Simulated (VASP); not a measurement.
Calculation: HSE06 screened hybrid, VASP's PBE PAW potentials (set 64) (plane waves; VASP).

A VASP calculation is set up with these files.

### INCAR
```
AEXX=0.25
ALGO=Normal
EDIFF=1E-6
ENCUT=280
GGA=PE
HFSCREEN=0.2
ISIF=2
ISMEAR=0
ISYM=3
LASPH=T
LCHARG=F
LHFCALC=T
LREAL=F
LWAVE=F
NELM=100
PREC=Accurate
PRECFOCK=Fast
SIGMA=0.01
SYSTEM=KMgF3
```

File POSCAR:
```
KMgF3
1
    3.9653410000     0.0000000000     0.0000000000
    0.0000000000     3.9653410000     0.0000000000
    0.0000000000     0.0000000000     3.9653410000
K Mg F
1 1 3
Direct
  0.5000000000   0.5000000000   0.5000000000
  0.0000000000   0.0000000000   0.0000000000
  0.0000000000   0.5000000000   0.0000000000
  0.5000000000   0.0000000000   0.0000000000
  0.0000000000   0.0000000000   0.5000000000
```

KPOINTS:
```
Automatic mesh
0
Gamma
2 2 2
0 0 0
```

POTCAR, in this order: K_sv Mg F (PBE.64 set). Program: vasp_std.

The 280 eV cut-off is far too low for fluorine: the total energy is not converged in it, and the pressure is mostly Pulay error, not a real stress of the crystal. Relaxing the cell like this would give too small a volume. Gaps are read on the run's mesh, which can miss a band edge.

Q: What does the run give for the energy per atom (σ→0), pressure, band gap (on the k-mesh)?

A: 
The energy per atom (σ→0) is -6.133 eV/atom, the band gap (on the k-mesh) comes out as 9.91 eV and the pressure is -77.77 GPa.

### OSZICAR
```
...
DAV:  13    -0.306669158800E+02    0.24440E-03   -0.18630E-04   192   0.130E-01    0.143E-01
DAV:  14    -0.306668484597E+02    0.67420E-04   -0.70099E-05   204   0.829E-02    0.846E-02
DAV:  15    -0.306668333356E+02    0.15124E-04   -0.26871E-05   220   0.526E-02    0.505E-02
DAV:  16    -0.306668318667E+02    0.14689E-05   -0.10406E-05   188   0.333E-02    0.303E-02
DAV:  17    -0.306668330316E+02   -0.11649E-05   -0.45085E-06   196   0.208E-02    0.182E-02
DAV:  18    -0.306668342079E+02   -0.11763E-05   -0.16678E-06   124   0.132E-02    0.111E-02
DAV:  19    -0.306668351139E+02   -0.90607E-06   -0.83924E-07   124   0.926E-03
   1 F= -.30666835E+02 E0= -.30666835E+02  d E =-.615488E-92
```

The structure comes from a computed database's KMgF3 entry; how it stands against other phases isn't given here. The cell was not relaxed at this level. The k-mesh is coarse (spacing up to 0.79 per Å, 2π included), so the numbers may not be converged in it. The run is one of a series of settings (AEXX = 0.25, ENCUT = 280, GGA = PE, HFSCREEN = 0.2, ISYM = 3, LHFCALC = .TRUE., PRECFOCK = Fast, KPOINTS 2×2×2 Γ-centred mesh against the base run), some of them coarse on purpose.
